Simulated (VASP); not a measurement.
# MgAs2C (P3m1) in VASP: settings compared

Aim: see how the results for MgAs2C move with the level of theory and the settings. Levels: PBE, HSE06. Tasks: single point.

All numbers are computed with VASP 6.6.1; they aren't measurements. Logs are shortened: lines on timing, memory, paths and dates and some standing lists are left out, and cuts for length are marked.

### 1 The structure

The structure is trigonal, space group P3m1 (No. 156). The conventional cell has a = 3.076 Å, b = 3.076 Å, c = 8.729 Å, α = 90.00°, β = 90.00°, γ = 120.00°. Mg (site symmetry 3m) has 1 As at 2.88 Å and 6 Mg at 3.08 Å as nearest neighbours. C (site symmetry 3m) is surrounded by 4 As at 1.99 to 2.00 Å. Around As (site symmetry 3m) lie 3 C at 2.00 Å. Around As (site symmetry 3m) lie 1 C at 1.99 Å.

The cell was built by a generator and needn't be a form met in nature.

### 2 Single point, PBE

File INCAR:

```
SYSTEM = MgAs2C
PREC = Accurate ; ENCUT = 520
EDIFF = 1E-7 ; ISMEAR = -1
SIGMA = 0.02 ; LREAL = .False.
LASPH = .True. ; NELM = 100
ALGO = Normal ; ISIF = 2
LWAVE = .False. ; LCHARG = .False.
GGA = PE ; NBANDS = 16
```

File KPOINTS:

```
regular mesh
0
Gamma
  6 6 2
  0 0 0
```

File POSCAR:

```
MgAs2C
1.0
    3.0759791328      0.0000000000      0.0000000000
   -1.5379895664      2.6638760705      0.0000000000
    0.0000000000      0.0000000000      8.7288447403
Mg C As
1 1 2
Direct
    0.3333333333      0.6666666667      0.0804416479
    0.6666666667      0.3333333333      0.5154381519
    0.3333333333      0.6666666667      0.4109542444
    0.6666666667      0.3333333333      0.7431659558
```

Potentials or basis: VASP PAW PBE potentials, release 64 (Mg, C, As).

Run with:

```console
> cat potpaw_PBE.64/Mg/POTCAR potpaw_PBE.64/C/POTCAR potpaw_PBE.64/As/POTCAR > POTCAR
> mpirun -np 1 vasp_std > vasp.out
```

OUTCAR:

```text
SYSTEM = MgAs2C
   PREC = Accurate
   ENCUT = 520
   EDIFF = 1E-7
   ISMEAR = -1
   LREAL = .False.
   LASPH = .True.
   NELM = 100
   ISIF = 2
   GGA = PE

 ion  position               nearest neighbor table
   1  0.333  0.667  0.080-   3 2.88
   2  0.667  0.333  0.515-   4 1.99   3 2.00   3 2.00   3 2.00
   3  0.333  0.667  0.411-   2 2.00   2 2.00   2 2.00   1 2.88
   4  0.667  0.333  0.743-   2 1.99

  LATTYP: Found a hexagonal cell.
 ALAT       =     3.0759791328
 C/A-ratio  =     2.8377451093

  Lattice vectors:

 A1 = (   3.0759791328,   0.0000000000,   0.0000000000)
 A2 = (  -1.5379895664,   2.6638760705,   0.0000000000)
 A3 = (   0.0000000000,   0.0000000000,   8.7288447403)

Analysis of symmetry for initial positions (statically):
=====================================================================
 Subroutine PRICEL returns:
 Original cell was already a primitive cell.

 Routine SETGRP: Setting up the symmetry group for a
 hexagonal supercell.

 Subroutine GETGRP returns: Found  6 space group operations
 (whereof  6 operations were pure point group operations)
 out of a pool of 24 trial point group operations.

The static configuration has the point symmetry C_3v.

Analysis of symmetry for dynamics (positions and initial velocities):
=====================================================================
 Subroutine PRICEL returns:
 Original cell was already a primitive cell.

 Routine SETGRP: Setting up the symmetry group for a
 hexagonal supercell.

 Subroutine GETGRP returns: Found  6 space group operations
 (whereof  6 operations were pure point group operations)
 out of a pool of 24 trial point group operations.

The dynamic configuration has the point symmetry C_3v.

 Subroutine INISYM returns: Found  6 space group operations
 (whereof  6 operations are pure point group operations),
 and found     1 'primitive' translations

----------------------------------------------------------------------------------------

                                     Primitive cell

  volume of cell :      71.5244

  direct lattice vectors                    reciprocal lattice vectors
     3.075979133  0.000000000  0.000000000     0.325099735  0.187696419  0.000000000
    -1.537989566  2.663876071  0.000000000     0.000000000  0.375392839  0.000000000
     0.000000000  0.000000000  8.728844740     0.000000000  0.000000000  0.114562698

  length of vectors
     3.075979133  3.075979133  8.728844740     0.375392839  0.375392839  0.114562698

  position of ions in fractional coordinates (direct lattice)
     0.333333333  0.666666667  0.080441648
     0.666666667  0.333333333  0.515438152
     0.333333333  0.666666667  0.410954244
     0.666666667  0.333333333  0.743165956

  ion indices of the primitive-cell ions
   primitive index   ion index
                 1           1
                 2           2
                 3           3
                 4           4

----------------------------------------------------------------------------------------

 KPOINTS: regular mesh

Automatic generation of k-mesh.
 Grid dimensions read from file:
 generate k-points for:    6    6    2

 Generating k-lattice:

  Cartesian coordinates                     Fractional coordinates (reciprocal lattice)
     0.054183289  0.031282737  0.000000000     0.166666667  0.000000000  0.000000000
     0.000000000  0.062565473  0.000000000     0.000000000  0.166666667  0.000000000
     0.000000000  0.000000000  0.057281349     0.000000000  0.000000000  0.500000000

  Length of vectors
     0.062565473  0.062565473  0.057281349

  Shift w.r.t. Gamma in fractional coordinates (k-lattice)
     0.000000000  0.000000000  0.000000000

 Subroutine IBZKPT returns following result:
 ===========================================

 Found     14 irreducible k-points:

 Following reciprocal coordinates:
            Coordinates               Weight
  0.000000  0.000000  0.000000      1.000000
  0.166667 -0.000000  0.000000      6.000000
  0.333333  0.000000  0.000000      6.000000
  0.500000  0.000000  0.000000      3.000000
  0.166667  0.166667  0.000000      6.000000
  0.333333  0.166667  0.000000     12.000000
  0.333333  0.333333  0.000000      2.000000
  0.000000  0.000000  0.500000      1.000000
  0.166667 -0.000000  0.500000      6.000000
  0.333333  0.000000  0.500000      6.000000
  0.500000  0.000000  0.500000      3.000000
  0.166667  0.166667  0.500000      6.000000
  0.333333  0.166667  0.500000     12.000000
  0.333333  0.333333  0.500000      2.000000
   k-points           NKPTS =     14   k-points in BZ     NKDIM =     14   number of bands    NBANDS=     16
   number of dos      NEDOS =    301   number of ions     NIONS =      4
   total plane-waves  NPLWV =  40320
   dimension x,y,z NGX =    24 NGY =   24 NGZ =   70
   dimension x,y,z NGXF=    48 NGYF=   48 NGZF=  140
   ions per type =               1   1   2
   NGX,Y,Z   is equivalent  to a cutoff of  12.97, 12.97, 13.33 a.u.
   NGXF,Y,Z  is equivalent  to a cutoff of  25.94, 25.94, 26.66 a.u.
 SYSTEM =  MgAs2C
   PREC   = accura    normal or accurate (medium, high low for compatibility)
   ISTART =      0    job   : 0-new  1-cont  2-samecut
   ICHARG =      2    charge: 1-file 2-atom 10-const
   ISPIN  =      1    spin polarized calculation?
   LNONCOLLINEAR =      F non collinear calculations
   LSORBIT =      F    spin-orbit coupling
   LASPH  =      T    aspherical Exc in radial PAW
   ENCUT  =  520.0 eV  38.22 Ry    6.18 a.u.   5.72  5.72 16.23*2*pi/ulx,y,z
   NELM   =    100;   NELMIN=  2; NELMDL= -5     # of ELM steps
   EDIFF  = 0.1E-06   stopping-criterion for ELM
   LREAL  =      F    real-space projection
   EDIFFG = 0.1E-05   stopping-criterion for IOM
   NSW    =      0    number of steps for IOM
   IBRION =     -1    ionic relax: 0-MD 1-quasi-New 2-CG
   NFREE  =      0    steps in history (QN), initial steepest desc. (CG)
   ISIF   =      2    stress and relaxation
   ISYM   =      2    0-nonsym 1-usesym 2-fastsym
   POTIM  = 0.5000    time-step for ionic-motion
   TEBEG  =    0.0;   TEEND  =   0.0 temperature during run
   PSTRESS=    0.0 pullay stress
   NELECT =      16.0000    total number of electrons
   NUPDOWN=      -1.0000    fix difference up-down
   EMIN   =  10.00;   EMAX   =-10.00  energy-range for DOS
   EFERMI =   0.00;   METHOD = LEGACY
   ISMEAR =    -1;   SIGMA  =   0.02  broadening in eV -4-tet -1-fermi 0-gaus
   EFERMI_NEDOS =   21; number of points for ismear=-14 and -15
   IALGO  =     38    algorithm
   IMIX   =      4    mixing-type and parameters
     AMIX     =   0.40;   BMIX     =  1.00
     AMIX_MAG =   1.60;   BMIX_MAG =  1.00
  volume/ion in A,a.u.               =      17.88       120.67
  Fermi-wavevector in a.u.,A,eV,Ry     =   0.993795  1.878000 13.437499  0.987628
  Thomas-Fermi vector in A             =   2.125702
   LORBIT       =      0    0 simple, 1 ext, 2 COOP (PROOUT), +10 PAW based schemes
   GGA     = PE    functional components
   LHFCALC =     F    Hartree Fock is set to
   AEXX    =    0.0000 exact exchange contribution
   IVDW    =     0    specifies the selected vdW correction
   LEPSILON=     F    determine dielectric tensor
   LRPA    =     F    only Hartree local field effects (RPA)
 non-spin polarized calculation
  energy-cutoff  :      520.00
  volume of cell :       71.52
 maximum number of plane-waves:      1944
 NGX is ok and might be reduce to    24
   NGX = 11   NGY = 11   NGZ = 33

 number of electron      15.9999998 magnetization

 Free energy of the ion-electron system (eV)
  ---------------------------------------------------
  ext. energy  EPLUGINS =         0.00000000
  ---------------------------------------------------
  free energy    TOTEN  =       -18.00993300 eV

  energy without entropy =      -18.00138238  energy(sigma->0) =      -18.00565769

 E-fermi :   4.8490     XC(G=0):  -9.7780

 val. band max:        4.8230456349   @ k =   0.3333   0.1667   0.5000
 cond. band min:       4.8565600135   @ k =   0.3333   0.1667   0.0000
 fundamental gap:      0.0335143786
 Fermi energy:         4.8489707753

 k-point     1 :       0.0000    0.0000    0.0000
  band No.  band energies     occupation
      1     -12.4253      2.00000
      2      -8.1696      2.00000
      3      -3.5086      2.00000
      4       0.7607      2.00000
      5       1.1368      2.00000
      6       2.7732      2.00000
[... 8 lines left out ...]
     15      14.6913      0.00000
     16      16.0720      0.00000

 k-point     2 :       0.1667   -0.0000    0.0000
  band No.  band energies     occupation
      1     -11.9215      2.00000
      2      -7.7012      2.00000
      3      -3.1117      2.00000
      4       0.2746      2.00000
      5       1.1508      2.00000
      6       1.7199      2.00000
[... 8 lines left out ...]
     15      13.4403      0.00000
     16      14.1217      0.00000

 k-point     3 :       0.3333    0.0000    0.0000
  band No.  band energies     occupation
      1     -10.4727      2.00000
      2      -6.5268      2.00000
      3      -3.8418      2.00000
      4      -1.2170      2.00000
      5       1.0289      2.00000
      6       1.2569      2.00000
[... 8 lines left out ...]
     15      11.3420      0.00000
     16      12.9877      0.00000

 k-point     4 :       0.5000    0.0000    0.0000
  band No.  band energies     occupation
      1      -8.9346      2.00000
      2      -6.7414      2.00000
      3      -4.7776      2.00000
      4      -0.4618      2.00000
      5       0.2670      2.00000
      6       0.6134      2.00000
[... 8 lines left out ...]
     15      10.9809      0.00000
     16      12.7673      0.00000

 k-point     5 :       0.1667    0.1667    0.0000
  band No.  band energies     occupation
      1     -10.9389      2.00000
      2      -6.8527      2.00000
      3      -3.0079      2.00000
      4      -1.1686      2.00000
      5       0.2492      2.00000
      6       1.5579      2.00000
[... 8 lines left out ...]
     15      11.8671      0.00000
     16      12.9243      0.00000

 k-point     6 :       0.3333    0.1667    0.0000
  band No.  band energies     occupation
      1      -9.1832      2.00000
      2      -6.2244      2.00000
      3      -4.5596      2.00000
      4      -1.2389      2.00000
      5      -0.0292      2.00000
      6       0.6872      2.00000
[... 8 lines left out ...]
     15      11.8284      0.00000
     16      12.2329      0.00000

 k-point     7 :       0.3333    0.3333    0.0000
  band No.  band energies     occupation
      1      -7.9309      2.00000
      2      -6.8164      2.00000
      3      -4.2466      2.00000
      4      -2.6942      2.00000
      5       0.8500      2.00000
      6       0.8815      2.00000
[... 8 lines left out ...]
     15      11.2364      0.00000
     16      12.7367      0.00000

 k-point     8 :       0.0000    0.0000    0.5000
  band No.  band energies     occupation
      1     -12.4244      2.00000
      2      -8.1861      2.00000
      3      -3.2470      2.00000
      4      -0.7492      2.00000
      5       2.7732      2.00000
      6       2.7732      2.00000
[... 8 lines left out ...]
     15      15.4782      0.00000
     16      16.4081      0.00000

 k-point     9 :       0.1667   -0.0000    0.5000
  band No.  band energies     occupation
      1     -11.9207      2.00000
      2      -7.7167      2.00000
      3      -2.8865      2.00000
      4      -0.2453      2.00000
      5       0.3674      2.00000
      6       2.0659      2.00000
[... 8 lines left out ...]
     15      13.3778      0.00000
     16      14.2874      0.00000

 k-point    10 :       0.3333    0.0000    0.5000
  band No.  band energies     occupation
      1     -10.4719      2.00000
      2      -6.5382      2.00000
      3      -3.8297      2.00000
      4      -1.0229      2.00000
      5       0.7869      2.00000
      6       1.0290      2.00000
[... 8 lines left out ...]
     15      11.7915      0.00000
     16      13.4052      0.00000

 k-point    11 :       0.5000    0.0000    0.5000
  band No.  band energies     occupation
      1      -8.9341      2.00000
      2      -6.7417      2.00000
      3      -4.7828      2.00000
      4      -0.4740      2.00000
      5       0.3176      2.00000
      6       0.6135      2.00000
[... 8 lines left out ...]
     15      11.0492      0.00000
     16      12.0706      0.00000

 k-point    12 :       0.1667    0.1667    0.5000
  band No.  band energies     occupation
      1     -10.9381      2.00000
      2      -6.8659      2.00000
      3      -2.9449      2.00000
      4      -0.9892      2.00000
      5       0.2474      2.00000
      6       0.6252      2.00000
[... 8 lines left out ...]
     15      12.0479      0.00000
     16      12.4342      0.00000

 k-point    13 :       0.3333    0.1667    0.5000
  band No.  band energies     occupation
      1      -9.1826      2.00000
      2      -6.2275      2.00000
      3      -4.5623      2.00000
      4      -1.2301      2.00000
      5       0.0865      2.00000
      6       0.6068      2.00000
[... 8 lines left out ...]
     15      10.9478      0.00000
     16      12.2774      0.00000

 k-point    14 :       0.3333    0.3333    0.5000
  band No.  band energies     occupation
      1      -7.9305      2.00000
      2      -6.8162      2.00000
      3      -4.2504      2.00000
      4      -2.6931      2.00000
      5       0.8014      2.00000
      6       0.9311      2.00000
[... 8 lines left out ...]
     15      11.5340      0.00000
     16      12.7589      0.00000

------------------------ aborting loop because EDIFF is reached ----------------------------------------

  FORCE on cell =-STRESS in cart. coord.  units (eV):
  Direction    XX          YY          ZZ          XY          YZ          ZX
  --------------------------------------------------------------------------------------
  -------------------------------------------------------------------------------------
  Total        1.2563138      1.2563138      0.6605332      0.0000000      0.0000000      0.0000000
  in kB       28.1419730     28.1419730     14.7962291      0.0000000      0.0000000      0.0000000
  external PRESSURE =      23.6933917 kB  Pullay stress =       0.0000000 kB

 VOLUME and BASIS-vectors are now :
 -----------------------------------------------------------------------------
  energy-cutoff  :      520.00
  volume of cell :       71.52
      direct lattice vectors                 reciprocal lattice vectors
     3.075979133  0.000000000  0.000000000     0.325099735  0.187696419  0.000000000
    -1.537989566  2.663876071  0.000000000     0.000000000  0.375392839  0.000000000
     0.000000000  0.000000000  8.728844740     0.000000000  0.000000000  0.114562698

 POSITION                                       TOTAL-FORCE (eV/Angst)
 -----------------------------------------------------------------------------------
     -0.00000      1.77592      0.70216        -0.000000      0.000000     -0.007727
      1.53799      0.88796      4.49918         0.000000      0.000000      0.256078
     -0.00000      1.77592      3.58716        -0.000000      0.000000     -0.399830
      1.53799      0.88796      6.48698        -0.000000     -0.000000      0.151479
 -----------------------------------------------------------------------------------
    total drift:                               -0.000000      0.000000     -0.000391

  FREE ENERGIE OF THE ION-ELECTRON SYSTEM (eV)
  ---------------------------------------------------
  free  energy   TOTEN  =       -18.0099329991 eV

  energy  without entropy=      -18.0013823840  energy(sigma->0) =      -18.00565769
```

It took 8.6 s on 1 thread of Intel Xeon 6975P-C (Granite Rapids), shared host; peak memory 0.19 GiB.

What came out:

* Free energy: -18.0099 eV
* Pressure: 2.4 GPa
* Largest force: 0.400 eV/Å
* Band gap on the k mesh: none (metal or under the smearing width)

Forces on the atoms (eV/Å):
```
Mg   0.000  0.000 -0.008
C    0.000  0.000  0.256
As   0.000  0.000 -0.400
As   0.000  0.000  0.151
```

Stress tensor (GPa, compression positive):
```
2.81 0.00 0.00
0.00 2.81 0.00
0.00 0.00 1.48
```

Caveat: the k mesh is coarse (spacing up to 0.39 Å⁻¹), so the values aren't converged.

### 3 Single point, HSE06

POSCAR is that of step 2.

File INCAR.step1:

```
PREC = Accurate ; ENCUT = 520
EDIFF = 1E-5 ; ISMEAR = -1
SIGMA = 0.02 ; LREAL = False
LASPH = True ; NELM = 100
ALGO = Normal ; ISIF = 2
LWAVE = True ; LCHARG = False
GGA = PE ; NBANDS = 16
```

File INCAR.step2:

```
PREC = Accurate ; ENCUT = 520
EDIFF = 1E-6 ; ISMEAR = -1
SIGMA = 0.02 ; LREAL = False
LASPH = True ; NELM = 100
ALGO = Normal ; ISIF = 2
LWAVE = False ; LCHARG = False
GGA = PE ; LHFCALC = True
HFSCREEN = 0.2079 ; PRECFOCK = Normal
ISTART = 1 ; NBANDS = 16
```

File KPOINTS:

```
Automatic mesh
0
Gamma
  6 6 2
```

Potentials or basis: VASP PAW PBE potentials, release 64 (Mg, C, As).

Run with:

```console
> cat potpaw_PBE.64/Mg/POTCAR potpaw_PBE.64/C/POTCAR potpaw_PBE.64/As/POTCAR > POTCAR
> cp INCAR.step1 INCAR
> mpirun -np 1 vasp_std > vasp.out
> cp INCAR.step2 INCAR
> mpirun -np 1 vasp_std > vasp.out
```

Run time: 9.7 min. Hardware: 1 thread of Intel Xeon 6975P-C (Granite Rapids), shared host; peak memory 0.31 GiB.

It converged, with:

| Property | Result |
| --- | --- |
| Free energy | -21.2093 eV |
| Pressure | -0.8 GPa |
| Largest force | 0.263 eV/Å |
| Band gap on the k mesh | none (metal or under the smearing width) |

Forces on the atoms (eV/Å):
```
Mg   0.000  0.000  0.036
C    0.000  0.000  0.067
As   0.000  0.000  0.161
As   0.000  0.000 -0.263
```

Stress tensor (GPa, compression positive):
```
-0.39  0.00  0.00
 0.00 -0.39  0.00
 0.00  0.00 -1.72
```

Levels at points of the mesh, in eV from the Fermi level:
| k point | band 4 | band 5 | band 6 | band 7 | band 8 | band 9 | band 10 | band 11 | band 12 | band 13 |
| --- | --- | --- | --- | --- | --- | --- | --- | --- | --- | --- |
| (0.00, 0.00, 0.00) | -4.72 | -4.26 | -2.58 | -2.58 | 3.13 | 3.89 | 4.61 | 4.61 | 5.92 | 5.98 |
| (0.50, 0.00, 0.00) | -6.10 | -5.27 | -4.95 | -3.42 | -0.05 | 1.07 | 2.25 | 2.42 | 3.24 | 4.98 |
| (0.00, 0.00, 0.50) | -6.42 | -2.58 | -2.58 | -1.77 | 1.14 | 3.61 | 4.61 | 4.61 | 5.98 | 5.98 |
| (0.50, 0.00, 0.50) | -6.11 | -5.22 | -4.95 | -3.30 | -0.69 | 1.22 | 1.97 | 2.41 | 4.39 | 5.47 |

Caveat: the k mesh is coarse (spacing up to 0.39 Å⁻¹), so the values aren't converged, least of all with exact exchange; the PAW data sets were made with another functional, which shifts forces and pressure a little.

[end of part 1 of 2]
